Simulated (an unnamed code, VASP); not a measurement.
**Si: VASP beside the unnamed code**

One calculation is typed for both programs; each brings its own data sets and cutoff. How far apart do they land? The start cell is built, not measured: As first built, before any earlier steps moved the atoms: ordered cell of the SiGe line on the Si structure. The cell is taken from a series of runs on this material, whose earlier steps may have relaxed or scaled it; both programs get it as it stands.

Program: the unnamed code. Level of theory: plane waves, with VASP 6.6.1 beside it; single point at LDA. Results are calculated unless marked as measured.

### Step 1. The starting structure

Symmetry: Fd-3m, No. 227, cubic system. Conventional cell: a = 5.376 Å, b = 5.376 Å, c = 5.376 Å, α = 90.00°, β = 90.00°, γ = 90.00°. Nearest to Si lie 4 Si at 2.33 Å. As first built, before any earlier steps moved the atoms: ordered cell of the SiGe line on the Si structure.

### Step 2. VASP: single point, LDA

A single point gives forces, pressure and levels at one fixed geometry, so differences don't come from the geometry; what else differs is listed under the comparison.

Lines of VASP's logs that name or quote its potential files are left out.

Input file INCAR:

```
SYSTEM = Si
PREC = Accurate
ENCUT = 400
EDIFF = 1E-06
NELM = 100
ISMEAR = 0
SIGMA = 0.03
LREAL = .FALSE.
ALGO = Normal
GGA = PW92
NBANDS = 24
LORBIT = 11
LWAVE = .FALSE.
LCHARG = .FALSE.
KPAR = 2
ISIF = 2
```

Input file POSCAR:

```
Si
1.0
    5.3761031400      0.0000000000      0.0000000000
    0.0000000000      5.3761031400      0.0000000000
    0.0000000000      0.0000000000      5.3761031400
Si
8
Direct
    0.5000000000      0.0000000000      0.5000000000
    0.2500000000      0.2500000000      0.2500000000
    0.5000000000      0.5000000000      0.0000000000
    0.2500000000      0.7500000000      0.7500000000
    0.0000000000      0.0000000000      0.0000000000
    0.7500000000      0.2500000000      0.7500000000
    0.0000000000      0.5000000000      0.5000000000
    0.7500000000      0.7500000000      0.2500000000
```

Input file KPOINTS:

```
Automatic mesh
0
Gamma
4 4 4
0 0 0
```

PAW data sets: Si (LDA family, release 64).

Started as:

```sh
$ mpirun -np 2 vasp_std
```

Numbers of over 12 decimals in the logs are rounded to 6 here.

What it wrote:

```text
[banner, memory and clock lines left out]
running    2 mpi-ranks, on    1 nodes
 distrk:  each k-point on    1 cores,    2 groups
 distr:  one band on    1 cores,    1 groups

 POSCAR found type information on POSCAR Si
 POSCAR found :  1 types and       8 ions
|                                                                             |
|               ----> ADVICE to this user running VASP <----                  |
|                                                                             |
|     You enforced a specific xc type in the INCAR file but a different       |
|     [... a line on the potential file left out ...]
|     I HOPE YOU KNOW WHAT YOU ARE DOING!                                     |
|                                                                             |

 LDA part: xc-table for (Slater(with rela. corr.)+PW92), standard interpolation
 POSCAR, INCAR and KPOINTS ok, starting setup
 FFT: planning ... GRIDC
 FFT: planning ... GRID_SOFT
 FFT: planning ... GRID
 WAVECAR not read
 entering main loop
       N       E                     dE             d eps       ncg     rms          rms(c)
DAV:   1     0.508283460922E+02    0.50828E+02   -0.10212E+04   480   0.877E+02
DAV:   2    -0.447826898439E+02   -0.95611E+02   -0.89260E+02   664   0.140E+02
DAV:   3    -0.486964369659E+02   -0.39137E+01   -0.38839E+01   624   0.276E+01
DAV:   4    -0.487563570155E+02   -0.59920E-01   -0.59840E-01   616   0.451E+00
DAV:   5    -0.487577412087E+02   -0.13842E-02   -0.13838E-02   632   0.593E-01    0.104E+01
DAV:   6    -0.479731058426E+02    0.78464E+00   -0.40770E-01   544   0.248E+00    0.628E+00
DAV:   7    -0.476232628712E+02    0.34984E+00   -0.78014E-01   528   0.346E+00    0.487E-01
DAV:   8    -0.476236568132E+02   -0.39394E-03   -0.50918E-02   576   0.105E+00    0.125E-01
DAV:   9    -0.476233770025E+02    0.27981E-03   -0.15312E-03   576   0.182E-01    0.115E-01
DAV:  10    -0.476234400532E+02   -0.63051E-04   -0.11016E-04   616   0.534E-02    0.113E-01
DAV:  11    -0.476234362771E+02    0.37761E-05   -0.88855E-06   568   0.148E-02    0.169E-03
DAV:  12    -0.476234362901E+02   -0.12986E-07   -0.11108E-07   392   0.178E-03
   1 F= -.47623436E+02 E0= -.47623436E+02  d E =-.102515E-18
```

Hardware: 2 MPI ranks of Intel Xeon 6975P-C (Granite Rapids), shared host.

From OUTCAR (step 2):

```text
ion  position               nearest neighbor table
   1  0.500  0.000  0.500-   2 2.33   4 2.33   6 2.33   8 2.33
   2  0.250  0.250  0.250-   1 2.33   3 2.33   5 2.33   7 2.33
   3  0.500  0.500  0.000-   2 2.33   4 2.33   6 2.33   8 2.33
   4  0.250  0.750  0.750-   1 2.33   3 2.33   5 2.33   7 2.33
   5  0.000  0.000  0.000-   2 2.33   4 2.33   6 2.33   8 2.33
   6  0.750  0.250  0.750-   1 2.33   3 2.33   5 2.33   7 2.33
   7  0.000  0.500  0.500-   2 2.33   4 2.33   6 2.33   8 2.33
   8  0.750  0.750  0.250-   1 2.33   3 2.33   5 2.33   7 2.33

  LATTYP: Found a simple cubic cell.
 ALAT       =     5.3761031400

 Subroutine GETGRP returns: Found 48 space group operations
 (whereof 24 operations were pure point group operations)

The static configuration has the point symmetry T_d .
 The point group associated with its full space group is O_h .

 Found     10 irreducible k-points:

   k-points           NKPTS =     10   k-points in BZ     NKDIM =     10   number of bands    NBANDS=     24

   dimension x,y,z NGX =    36 NGY =   36 NGZ =   36
   dimension x,y,z NGXF=    72 NGYF=   72 NGZF=   72

   ENCUT  =  400.0 eV  29.40 Ry    5.42 a.u.   8.77  8.77  8.77*2*pi/ulx,y,z

   NELECT =      32.0000    total number of electrons

 k-points in reciprocal lattice and weights: Automatic mesh
   0.00000000  0.00000000  0.00000000       0.016
   0.25000000  0.00000000  0.00000000       0.094
   0.50000000  0.00000000  0.00000000       0.047
   0.25000000  0.25000000  0.00000000       0.188
   0.50000000  0.25000000  0.00000000       0.188
   0.50000000  0.50000000  0.00000000       0.047
   0.25000000  0.25000000  0.25000000       0.125
   0.50000000  0.25000000  0.25000000       0.188
   0.50000000  0.50000000  0.25000000       0.094
   0.50000000  0.50000000  0.50000000       0.016

 average (electrostatic) potential at core
       1 -84.5519       2 -84.5519       3 -84.5519       4 -84.5519       5 -84.5519
       6 -84.5519       7 -84.5519       8 -84.5519

 E-fermi :   6.2726

 k-point     1 :       0.0000    0.0000    0.0000
  band No.  band energies     occupation
    ...
     12       3.1587      2.00000
     13       3.1587      2.00000
     14       6.0911      2.00000
     15       6.0911      2.00000
     16       6.0911      2.00000
     17       6.6379      0.00000
     18       6.6379      0.00000
     19       6.6379      0.00000
     20       6.6379      0.00000
     21       6.6379      0.00000
    ...

 k-point     2 :       0.2500    0.0000    0.0000
  band No.  band energies     occupation
    ...
     12       3.4097      2.00000
     13       3.4097      2.00000
     14       4.7717      2.00000
     15       5.2539      2.00000
     16       5.2539      2.00000
     17       6.5594      0.00000
     18       7.4749      0.00000
     19       7.9513      0.00000
     20       7.9513      0.00000
     21       7.9513      0.00000
    ...

 k-point     3 :       0.5000    0.0000    0.0000
  band No.  band energies     occupation
    ...
     12       2.5712      2.00000
     13       4.1425      2.00000
     14       4.1425      2.00000
     15       4.1425      2.00000
     16       4.1425      2.00000
     17       7.1073      0.00000
     18       7.1073      0.00000
     19       9.1198      0.00000
     20       9.1198      0.00000
     21      10.2712      0.00000
    ...

  Total        1.4096819      1.4096819      1.4096819     -0.0000000     -0.0000000      0.0000000
  in kB       14.5354648     14.5354648     14.5354648     -0.0000000     -0.0000000      0.0000000
  external PRESSURE =      14.5354648 kB  Pullay stress =       0.0000000 kB

  energy-cutoff  :      400.00
  volume of cell :      155.38
      direct lattice vectors                 reciprocal lattice vectors
     5.376103140  0.000000000  0.000000000     0.186008336  0.000000000  0.000000000
     0.000000000  5.376103140  0.000000000     0.000000000  0.186008336  0.000000000
     0.000000000  0.000000000  5.376103140     0.000000000  0.000000000  0.186008336

 POSITION                                       TOTAL-FORCE (eV/Angst)
 -----------------------------------------------------------------------------------
      2.68805      0.00000      2.68805        -0.000000     -0.000000     -0.000000
      1.34403      1.34403      1.34403         0.000000      0.000000      0.000000
      2.68805      2.68805      0.00000         0.000000      0.000000     -0.000000
      1.34403      4.03208      4.03208        -0.000000      0.000000      0.000000
      0.00000      0.00000      0.00000        -0.000000     -0.000000     -0.000000
      4.03208      1.34403      4.03208         0.000000     -0.000000      0.000000
      0.00000      2.68805      2.68805         0.000000     -0.000000     -0.000000
      4.03208      4.03208      1.34403        -0.000000      0.000000      0.000000
 -----------------------------------------------------------------------------------
    total drift:                               -0.000000      0.000000      0.000000

  FREE ENERGIE OF THE ION-ELECTRON SYSTEM (eV)
  ---------------------------------------------------
  free  energy   TOTEN  =       -47.6234362901 eV

  energy  without entropy=      -47.6234362901  energy(sigma->0) =      -47.62343629

 total charge
# of ion       s       p       d       tot
------------------------------------------
    1        0.758   0.969   0.000   1.727
    2        0.758   0.969   0.000   1.727
    3        0.758   0.969   0.000   1.727
    4        0.758   0.969   0.000   1.727
    5        0.758   0.969   0.000   1.727
    6        0.758   0.969   0.000   1.727
    7        0.758   0.969   0.000   1.727
    8        0.758   0.969   0.000   1.727
--------------------------------------------------
tot          6.067   7.749   0.000  13.816

[... 3 further parts left out ...]
```

The run ends at a pressure of 1.45 GPa.

### Step 3. The unnamed code: single point, LDA

The unnamed code runs on its default PAW (the set named soft_2) files.

The same cell, functional (in two slightly different forms), mesh and smearing now go to the unnamed code, which takes its cutoff from its data sets.

Input file input.yaml:

```yaml
crystal:
  lattice:
    - [5.37610314, 0.0, 0.0]
    - [0.0, 5.37610314, 0.0]
    - [0.0, 0.0, 5.37610314]
  atoms:
    - { symbol: Si, position: [0.5, 0.0, 0.5] }
    - { symbol: Si, position: [0.25, 0.25, 0.25] }
    - { symbol: Si, position: [0.5, 0.5, 0.0] }
    - { symbol: Si, position: [0.25, 0.75, 0.75] }
    - { symbol: Si, position: [0.0, 0.0, 0.0] }
    - { symbol: Si, position: [0.75, 0.25, 0.75] }
    - { symbol: Si, position: [0.0, 0.5, 0.5] }
    - { symbol: Si, position: [0.75, 0.75, 0.25] }
hamiltonian:
  xc: lda
  pseudopotentials: { kind: paw }
kpoints:
  mp_grid: { grid: [4, 4, 4] }
scf:
  occupations: { method: gaussian, width: 0.03 }
  n_extra_bands: 6
output:
  forces: true
  stress: true
  eigenvalues: true
  write_density: true
  write_potential: true
  elf: true
  volumetric_format: npy
```

Started as:

```sh
$ dft run input.yaml --threads 4 --pin off --max-ram 9216MiB --backend cpu --events-out ev --progress --plain --runs-dir out
```

What it wrote:

```text
scf.n_extra_bands = 6 over 16 filled bands (N_el = 32.0): the run solves 22 bands
Engine: dft, x86_64-unknown-linux-gnu
Pseudopotentials: kind: paw
Pseudopotential: Si, paw, valence charge 4, recommended cutoff 420 eV (normal), Si.paw
Functional definition: SPW92
  exchange = slater_x
  correlation = pw_c
Crystal: 8 atoms, lattice volume = 155.383 Å³
Basis set: ecut = 420 eV, 2969 PW (Γ)
Bands: 22, of which v1, the nominal top of the filled ones, is band 16 counted from 1 (15 counted from 0)
Symmetry: 192 space group operations
Space group: Fd-3m (ITA 227), of the structure as read, at distance tolerance 5.4e-5 Å
k-points: 10 of 64
Non-local potential: Si, projectors of the file, l = 0: 2, l = 1: 2, l = 2: 2
PAW form: soft (Blöchl's): semilocal exchange-correlation on the pseudo side does not see the compensation charge
PAW frozen core: Si, regenerated for the run's functional, and the local potential with it (the file was generated under x = pbe(κ = 0.804, μ = 0.219515), c = pbe(β = 0.066725))
PAW one-centre angular grid: Si, 110 points (default); XC on 64 Gauss nodes
Initial density: superposition of atomic densities (neutral atoms: chi_scale 0, normalization atom), corrected by the library's trained network
Initial wavefunctions: pseudopotential atomic-orbital guess
Functional: x = slater, c = lda
SCF iter   1: F=—  HF=-4869.157100 eV  |F-HF|=—  |Δ(HF+E_count)|=         —  Δρ=4.09e-3  dr2=1.57e-2  ethr=1.77e-3  ⟨swp⟩=7.7  Hψ=1288  notcnv=0
preconditioner: auto → Resta (q_TF=auto, 2.097 Å⁻¹)  ε∞=5.8  [insulator: Δε(μ)=0.481 eV  Ē_g=7.653 eV  σ=0.030 eV  W_gap=1.00  n_scr=26 (ndim 8)  ℏωp=16.9 eV  f_vac=0.000  D(μ)=0.00/eV (n_scr^D=0)  ε∞_Penn≈5.8]
SCF iter   2: F=—  HF=-4869.154950 eV  |F-HF|=—  |Δ(HF+E_count)|=   2.15e-3  Δρ=2.29e-3  dr2=5.07e-3  ethr=4.90e-5  ⟨swp⟩=1.9  Hψ=362  notcnv=0
SCF iter   3: F=—  HF=-4869.153650 eV  |F-HF|=—  |Δ(HF+E_count)|=   1.30e-3  Δρ=1.22e-4  dr2=2.17e-5  ethr=1.58e-5  ⟨swp⟩=2.0  Hψ=364  notcnv=0
SCF iter   4: F=—  HF=-4869.153651 eV  |F-HF|=—  |Δ(HF+E_count)|=   6.98e-7  Δρ=2.16e-5  dr2=7.68e-7  ethr=6.79e-8  ⟨swp⟩=2.0  Hψ=364  notcnv=0
iter 5 did not close the SCF: its close was put off for the readings that it lacked (scf_convergence_deferred on its scf_iter line)
SCF iter   5: F=-4869.153651 eV  HF=-4869.153651 eV  |F-HF|=2.97e-8  |Δ(HF+E_count)|=   2.51e-7  Δρ=7.37e-6  dr2=6.94e-8  ethr=2.40e-9  ⟨swp⟩=2.0  Hψ=350  notcnv=0
SCF iter   6: F=-4869.153651 eV  HF=-4869.153651 eV  |F-HF|=4.18e-11  |Δ(HF+E_count)|=   3.31e-8  Δρ=3.08e-7  dr2=7.77e-11  ethr=2.17e-10  ⟨swp⟩=9.1  Hψ=1488  notcnv=0
SCF 1 converged in 6 iterations: F = -4869.153651 eV  dr2 = 7.77e-11
  greatest PAW one-centre occupation: 0.642 electrons in one spin orbital (limit 2), on the Si atom at site 7 (counted from 0), in its partial waves of l = 0
SCF converged after 6 iterations
Free energy (F): -4869.153651 eV
Harris-Foulkes:  -4869.153651 eV  (|F-HF|=4.18e-11)
Internal energy: -4869.153651 eV  (E = F + TS)
E sigma→0 (E₀):  -4869.153651 eV
Fermi energy:    6.608051 eV
--- Per-component energies (eV) ---
  E_band       = 38.830172
  E_kinetic    = 327.942008
  E_local      = -220.300227  (includes V_loc(G=0)·N_el)
  E_nonlocal   = 217.873218
  E_hartree    = 58.144039
  E_xc         = -440.346256
  E_vxc        = -379.440697  (∫ρ·V_xc dr)
  E_paw        = -3889.730480  (= ΣΔE_a)
  E_vpaw       = -23.532221  (= ΣTr[D̂ρ^β])
  E_aug_tail   = 0.000045  (compensation charges beyond the density's cutoff)
  E_ewald      = -923.410642
  E_core_change = 0.674646  (= ΣΔE_core)
  E_smearing   = -0.000000  (= −TS)
  E_closure    = 0.000000  (closes the sum)
  Σ components = -4869.153651   (vs F -4869.153651, Δ=0.00e0)
--- Forces (eV/Å), atoms counted from 1 ---
  atom   1  Si    -0.00000000     0.00000000    -0.00000000
  atom   2  Si     0.00000000     0.00000000    -0.00000000
  atom   3  Si     0.00000000    -0.00000000    -0.00000000
  atom   4  Si    -0.00000000     0.00000000    -0.00000000
  atom   5  Si    -0.00000000    -0.00000000     0.00000000
  atom   6  Si     0.00000000     0.00000000     0.00000000
  atom   7  Si    -0.00000000    -0.00000000    -0.00000000
  atom   8  Si    -0.00000000    -0.00000000     0.00000000
  max |Σ_I F_I| component: 1.62e-17 eV/Å
--- Stress (GPa, compression-positive) ---
        1.458862       0.000000       0.000000
       -0.000000       1.458862      -0.000000
        0.000000       0.000000       1.458862
  P = ⅓ Tr σ = 1.4589 GPa (14.589 kbar)
--- Band table (eV; the first three rows and the last of 10) ---
  k-point 0: bands = [... 12 lower, 3.4425, 6.3750, 6.3750, 6.3750, 6.9217, 6.9217, 6.9217, 6.9217, ... 2 higher]
  k-point 1: bands = [... 12 lower, 3.6935, 5.0497, 5.5377, 5.5377, 6.8425, 7.7590, 8.2349, 8.2349, ... 2 higher]
  k-point 2: bands = [... 12 lower, 4.4263, 4.4263, 4.4263, 4.4263, 7.3901, 7.3901, 9.4032, 9.4032, ... 2 higher]
  k-point 9: bands = [... 12 lower, 5.1527, 5.1527, 5.1527, 5.1527, 7.9025, 7.9025, 7.9025, 7.9025, ... 2 higher]
```

Run time: 0.52 s. Hardware: 4 threads of AMD EPYC 9R45 (Zen 5), shared host; peak memory 0.48 GiB.

The column dr2 measures how far the density is from self-consistency, as an energy; F and HF (Harris–Foulkes) agree once it is small.

The run ends at a pressure of 1.46 GPa.

### Step 4. Side by side

Known differences besides the PAW data sets themselves: the cutoff is 420 eV in the unnamed code and 400 eV in VASP; the unnamed code makes its cores anew for this functional, VASP keeps those of its LDA data sets. Total energies have different zeros and are not compared.

The two programs side by side:

| quantity | unnamed code | VASP | difference |
| --- | --- | --- | --- |
| pressure (GPa) | 1.46 | 1.45 | +0.01 |
| gap on the k mesh (eV) | 0.468 | 0.468 | -0.001 |

The unnamed code's pressure holds a Pulay correction of 0.05 GPa; VASP's holds none.

### Step 5. What moves the difference

How far does this hang on the set-up? Further runs change one program's set-up at a time, as the table lists.

| run | difference in gap on the k mesh (eV) |
| --- | --- |
| as above | -7.8e-4 |
| VASP with the data sets Si_GW, a cutoff of 520 eV and GGA = CA, the Perdew-Zunger form of LDA | -0.0018 |

### Step 6. Outcome

```json
{
  "difference in gap on the k mesh (single point, LDA)": "-7.8e-4 eV"
}
```

In words: The difference in gap on the k mesh is -7.8e-4 eV (single point, LDA), within the 0.08 eV picked in this series as the mark of a large difference. For single point, LDA: no further run halves the difference in gap on the k mesh (one raises it to -0.0018 eV). Differences of this kind measure data sets and numerical settings, not the functional's error against experiment.

[Lines on the potential files, build, host, timing and source positions are cut from VASP's logs without a mark.]

[Logs are printed without paths, hosts, clocks, repeated set-up lines and the standing remarks that a program may print on its own settings, such as how far it seeks lower states.]

[Hosts, paths, dates, database ids (printed as entryN), source tags and the programs' standing remarks are cut or masked in the printed files.]
